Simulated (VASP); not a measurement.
# TaPbO4 (P2) in VASP: phonons with PBE

Aim: the phonons of TaPbO4 with PBE.

All numbers are computed with VASP 6.6.1; they aren't measurements. Logs are shortened: lines on timing, memory, paths and dates and some standing lists are left out, and cuts for length are marked.

**1. The structure**

The structure is monoclinic, space group P2 (No. 3). Conventional cell: a = 5.203 Å, b = 6.019 Å, c = 5.393 Å, α = 90.00°, β = 92.53°, γ = 90.00°. Ta (site symmetry 2) has 4 O at 1.89 to 1.95 Å as nearest neighbours. Ta (site symmetry 2) has 6 O at 1.91 to 2.09 Å as nearest neighbours. Pb (site symmetry 2) is surrounded by 6 O at 2.41 to 2.60 Å. Around Pb (site symmetry 2) lie 6 O at 2.23 to 2.32 Å. O (site symmetry 1) is surrounded by 1 Ta at 1.89 Å. Around O (site symmetry 1) lie 2 Ta at 1.95 to 2.06 Å. O (site symmetry 1) has 1 Ta at 1.91 Å as nearest neighbours. O (site symmetry 1) has 2 Ta at 2.09 to 2.29 Å and 1 Pb at 2.23 Å as nearest neighbours.

The cell was built by a generator and needn't be a form met in nature.

**2. Phonons, PBE**

Contents of POSCAR:

```
TaPbO4
1.0
    5.2025800000      0.0000000000      0.0000000000
    0.0000000000      6.0186300000      0.0000000000
   -0.2378200000      0.0000000000      5.3872900000
Ta Pb O
2 2 8
Direct
    0.0000000000      0.1764440000      0.0000000000
    0.0000000000      0.8279860000      0.5000000000
    0.5000000000      0.2889930000      0.5000000000
    0.5000000000      0.6829180000      0.0000000000
    0.7481900000      0.3831690000      0.8860850000
    0.2518100000      0.3831690000      0.1139150000
    0.8309300000      0.0851950000      0.2995660000
    0.1690700000      0.0851950000      0.7004340000
    0.2508170000      0.6334150000      0.6515860000
    0.7491830000      0.6334150000      0.3484140000
    0.2239010000      0.8956020000      0.1962270000
    0.7760990000      0.8956020000      0.8037730000
```

Contents of INCAR.step1:

```
SYSTEM = TaPbO4
ALGO = Normal
EDIFF = 1E-8
EDIFFG = -0.002
ENCUT = 520
GGA = PE
IBRION = 2
ISIF = 3
ISMEAR = 0
KPAR = 8
LASPH = .True.
LCHARG = .False.
LREAL = .False.
LWAVE = .False.
NELM = 60
NSW = 40
PREC = Accurate
SIGMA = 0.1
```

Contents of INCAR.step2:

```
SYSTEM = TaPbO4
ALGO = Normal
EDIFF = 1E-8
ENCUT = 520
GGA = PE
IBRION = 6
ISIF = 2
ISMEAR = 0
KPAR = 8
LASPH = .True.
LCHARG = .False.
LREAL = .False.
LWAVE = .False.
NELM = 60
NFREE = 2
NSW = 1
POTIM = 0.015
PREC = Accurate
SIGMA = 0.1
```

Contents of KPOINTS:

```
k-points
0
Gamma
  4 4 4
  0 0 0
```

Potentials or basis: VASP PAW PBE potentials, release 64 (Ta_pv, Pb_d, O).

Launch:

```
cat potpaw_PBE.64/Ta_pv/POTCAR potpaw_PBE.64/Pb_d/POTCAR potpaw_PBE.64/O/POTCAR > POTCAR
cp INCAR.step1 INCAR
mpirun -np 8 vasp_std > vasp.out
cp CONTCAR POSCAR
cp INCAR.step2 INCAR
mpirun -np 8 vasp_std > vasp.out
```

OUTCAR:

```text
SYSTEM = TaPbO4
   EDIFF = 1E-8
   ENCUT = 520
   GGA = PE
   IBRION = 6
   ISIF = 2
   ISMEAR = 0
   LASPH = .True.
   LREAL = .False.
   NELM = 60
   NFREE = 2
   NSW = 1
   POTIM = 0.015
   PREC = Accurate

 ion  position               nearest neighbor table
   1  0.000  0.176  0.000-   5 1.89   6 1.89   7 1.95   8 1.95  11 2.29  12 2.29   2 3.42   2 3.42
                             3 3.73   3 3.73
   2  0.000  0.828  0.500-   9 1.91  10 1.91   7 2.06   8 2.06  11 2.09  12 2.09   1 3.42   1 3.42
                             4 3.77   4 3.77   3 3.80   3 3.80
   3  0.500  0.289  0.500-   7 2.41   8 2.41   5 2.47   6 2.47   9 2.60  10 2.60   4 3.59   4 3.59
                             1 3.73   1 3.73   2 3.80   2 3.80
   4  0.500  0.683  0.000-  11 2.23  12 2.23   9 2.25  10 2.25   5 2.32   6 2.32   3 3.59   3 3.59
                             2 3.77   2 3.77
   5  0.748  0.383  0.886-   1 1.89   4 2.32   3 2.47
   6  0.252  0.383  0.114-   1 1.89   4 2.32   3 2.47
   7  0.831  0.085  0.300-   1 1.95   2 2.06   3 2.41
   8  0.169  0.085  0.700-   1 1.95   2 2.06   3 2.41
   9  0.251  0.634  0.652-   2 1.91   4 2.25   3 2.60
  10  0.749  0.634  0.348-   2 1.91   4 2.25   3 2.60
  11  0.224  0.896  0.196-   2 2.09   4 2.23   1 2.29
  12  0.776  0.896  0.804-   2 2.09   4 2.23   1 2.29

  LATTYP: Found a simple monoclinic cell.
 ALAT       =     5.2018845013
 B/A-ratio  =     1.1570684796
 C/A-ratio  =     1.0368446350
 COS(beta)  =    -0.0442585752

  Lattice vectors:

 A1 = (   5.2018844823,   0.0000000000,  -0.0004453700)
 A2 = (   0.0000000000,   6.0189365909,   0.0000000000)
 A3 = (  -0.2382493349,   0.0000000000,   5.3882813685)

Analysis of symmetry for initial positions (statically):
=====================================================================
 Subroutine PRICEL returns:
 Original cell was already a primitive cell.

 Routine SETGRP: Setting up the symmetry group for a
 simple monoclinic supercell.

 Subroutine GETGRP returns: Found  2 space group operations
 (whereof  2 operations were pure point group operations)
 out of a pool of  4 trial point group operations.

The static configuration has the point symmetry C_2 .

Analysis of symmetry for dynamics (positions and initial velocities):
=====================================================================
 Subroutine PRICEL returns:
 Original cell was already a primitive cell.

 Routine SETGRP: Setting up the symmetry group for a
 simple monoclinic supercell.

 Subroutine GETGRP returns: Found  2 space group operations
 (whereof  2 operations were pure point group operations)
 out of a pool of  4 trial point group operations.

The dynamic configuration has the point symmetry C_2 .

 Subroutine INISYM returns: Found  2 space group operations
 (whereof  2 operations are pure point group operations),
 and found     1 'primitive' translations

----------------------------------------------------------------------------------------

                                     Primitive cell

  volume of cell :     168.7054

  direct lattice vectors                    reciprocal lattice vectors
     5.201884482  0.000000000 -0.000445370     0.192238753  0.000000000  0.008500067
     0.000000000  6.018936591  0.000000000     0.000000000  0.166142305  0.000000000
    -0.238249335  0.000000000  5.388281369     0.000015890  0.000000000  0.185588635

  length of vectors
     5.201884501  6.018936591  5.393546037     0.192426582  0.166142305  0.185588636

  position of ions in fractional coordinates (direct lattice)
     0.000000000  0.176342998  0.000000000
     1.000000000  0.828126074  0.500000000
     0.500000000  0.288960266  0.500000000
[... 113 lines left out ...]
   IALGO  =     38    algorithm
   IMIX   =      4    mixing-type and parameters
     AMIX     =   0.40;   BMIX     =  1.00
     AMIX_MAG =   1.60;   BMIX_MAG =  1.00
  volume/ion in A,a.u.               =      14.06        94.87
  Fermi-wavevector in a.u.,A,eV,Ry     =   1.365968  2.581305 25.386679  1.865868
  Thomas-Fermi vector in A             =   2.492150
   LORBIT       =      0    0 simple, 1 ext, 2 COOP (PROOUT), +10 PAW based schemes
   GGA     = PE    functional components
   LHFCALC =     F    Hartree Fock is set to
   AEXX    =    0.0000 exact exchange contribution
   IVDW    =     0    specifies the selected vdW correction
   LEPSILON=     F    determine dielectric tensor
   LRPA    =     F    only Hartree local field effects (RPA)
 finite differences with symmetry
 non-spin polarized calculation
 Gauss-broadening in eV      SIGMA  =   0.10
  energy-cutoff  :      520.00
  volume of cell :      168.71
 maximum number of plane-waves:      4578
 NGX is ok and might be reduce to    40
   NGX = 19   NGY = 23   NGZ = 21

--------------------------------------- Ionic step        1  -------------------------------------------

 number of electron      97.9999994 magnetization

 Free energy of the ion-electron system (eV)
  ---------------------------------------------------
  ext. energy  EPLUGINS =         0.00000000
  ---------------------------------------------------
  free energy    TOTEN  =       -95.06852599 eV

  energy without entropy =      -95.06822209  energy(sigma->0) =      -95.06837404

------------------------ aborting loop because EDIFF is reached ----------------------------------------

  FORCE on cell =-STRESS in cart. coord.  units (eV):
  Direction    XX          YY          ZZ          XY          YZ          ZX
  --------------------------------------------------------------------------------------
  -------------------------------------------------------------------------------------
  Total        0.0000634      0.0019546     -0.0060568      0.0000000      0.0000000     -0.0002943
  in kB        0.0006025      0.0185628     -0.0575203      0.0000000      0.0000000     -0.0027954
  external PRESSURE =      -0.0127850 kB  Pullay stress =       0.0000000 kB
[... 119 lines left out ...]
  FREE ENERGIE OF THE ION-ELECTRON SYSTEM (eV)
  ---------------------------------------------------
  free  energy   TOTEN  =       -95.0652660550 eV

  energy  without entropy=      -95.0649633584  energy(sigma->0) =      -95.06511471

[... ionic steps 4 to 46 ...]

--------------------------------------- Ionic step       47  -------------------------------------------

 number of electron      97.9999994 magnetization

------------------------ aborting loop because EDIFF is reached ----------------------------------------
[... 87 lines left out ...]
--------------------------------------- Ionic step       49  -------------------------------------------

 number of electron      97.9999997 magnetization

 Free energy of the ion-electron system (eV)
  ---------------------------------------------------
  ext. energy  EPLUGINS =         0.00000000
  ---------------------------------------------------
  free energy    TOTEN  =       -95.06750649 eV

  energy without entropy =      -95.06725024  energy(sigma->0) =      -95.06737837

 E-fermi :   3.8977     XC(G=0): -10.5467

 val. band max:        3.7580500453   @ k =   0.5000   0.0000   0.0000
 cond. band min:       4.0385069476   @ k =   0.0000   0.0000   0.5000
 fundamental gap:      0.2804569023
 Fermi energy:         3.8976944308

 k-point     1 :       0.0000    0.0000    0.0000
  band No.  band energies     occupation
      1     -31.2915      2.00000
      2     -31.2517      2.00000
      3     -31.2163      2.00000
      4     -31.0273      2.00000
      5     -30.9649      2.00000
      6     -30.9532      2.00000
[... 1453 lines left out ...]
     57       8.6883      0.00000
     58       9.0063      0.00000

 [... further k-points ...]

------------------------ aborting loop because EDIFF is reached ----------------------------------------

  FORCE on cell =-STRESS in cart. coord.  units (eV):
  Direction    XX          YY          ZZ          XY          YZ          ZX
  --------------------------------------------------------------------------------------
  -------------------------------------------------------------------------------------
  Total       -0.0620062     -0.0331212     -0.0731749      0.0171788     -0.0188607      0.0761988
  in kB       -0.5888662     -0.3145485     -0.6949340      0.1631453     -0.1791183      0.7236515
  external PRESSURE =      -0.5327829 kB  Pullay stress =       0.0000000 kB
[... 27 lines left out ...]
  FREE ENERGIE OF THE ION-ELECTRON SYSTEM (eV)
  ---------------------------------------------------
  free  energy   TOTEN  =       -95.0675064934 eV

  energy  without entropy=      -95.0672502382  energy(sigma->0) =      -95.06737837

 INTERNAL STRAIN TENSORS FROM DISPLACED ATOMS
 ============================================

 INTERNAL STRAIN TENSOR FOR ION    1 for displacements in x,y,z  (eV/Angst):
          X           Y           Z          XY          YZ          ZX
  --------------------------------------------------------------------------------
  x     0.00000     0.00000     0.00000    27.63898    15.46771     0.00000
  y    15.52965    21.43528   -10.95950     0.00000     0.00000    25.99130
  z     0.00000     0.00000     0.00000    10.19359    -9.06995     0.00000
[... 8 lines left out ...]
 INTERNAL STRAIN TENSOR FOR ION   12 for displacements in x,y,z  (eV/Angst):
          X           Y           Z          XY          YZ          ZX
  --------------------------------------------------------------------------------
  x    11.16108     3.99828     5.59675     1.65121    -0.48357    -2.95663
  y     2.33852     0.62093    -1.06408     1.60110     1.24785     2.69272
  z    -4.38893    -2.48760    -4.76404    -1.19194     1.20133     5.25012

 Eigenvectors and eigenvalues of the dynamical matrix
   1 f  =   23.166282 THz   145.558043 2PiTHz  772.743989 cm-1    95.808001 meV
   2 f  =   21.510873 THz   135.156801 2PiTHz  717.525487 cm-1    88.961782 meV
   3 f  =   17.942181 THz   112.734047 2PiTHz  598.486733 cm-1    74.202864 meV
   4 f  =   17.724411 THz   111.365757 2PiTHz  591.222701 cm-1    73.302240 meV
   5 f  =   17.418061 THz   109.440905 2PiTHz  581.003973 cm-1    72.035279 meV
   6 f  =   16.739115 THz   105.174962 2PiTHz  558.356780 cm-1    69.227387 meV
[... 25 lines left out ...]
  32 f  =    2.276870 THz    14.305994 2PiTHz   75.948199 cm-1     9.416372 meV
  33 f  =    2.041850 THz    12.829324 2PiTHz   68.108794 cm-1     8.444410 meV
  34 f/i=    0.003288 THz     0.020661 2PiTHz    0.109684 cm-1     0.013599 meV
  35 f/i=    0.003296 THz     0.020709 2PiTHz    0.109941 cm-1     0.013631 meV
  36 f/i=    0.007639 THz     0.047999 2PiTHz    0.254820 cm-1     0.031594 meV

 ELASTIC MODULI CONTR FROM IONIC RELAXATION (kBar)
 Direction    XX          YY          ZZ          XY          YZ          ZX
 --------------------------------------------------------------------------------
 XX        -719.9602   -491.0868   -359.9151      0.0000      0.0000   -128.2580
 YY        -491.0868   -872.3920   -407.8115      0.0000      0.0000   -332.4349
 ZZ        -359.9151   -407.8115   -763.5738      0.0000     -0.0000    130.3398
 XY           0.0000      0.0000      0.0000  -1009.1738   -327.4681      0.0000
 YZ           0.0000      0.0000     -0.0000   -327.4681   -369.7197      0.0000
 ZX        -128.2580   -332.4349    130.3398      0.0000      0.0000   -617.9566
 --------------------------------------------------------------------------------
```

Wall time 25 min (8 MPI ranks of AMD EPYC 9R45 (Zen 5), shared host); peak memory 0.66 GiB.

Results:

* Highest phonon frequency at Γ, LO-TO splitting left out: 773 cm⁻¹

Phonon frequencies in cm⁻¹ (negative: imaginary):
```csv
q point,frequencies
"(0.000, 0.000, 0.000)",0 0 0 68 76 80 87 116 117 130 135 162 177 184 213 222 242 256 273 283 291 294 346 358 376 390 393 452 502 529 558 581 591 598 718 773
```

The run has no spin-orbit coupling, so splittings on Pb, Ta are missing.
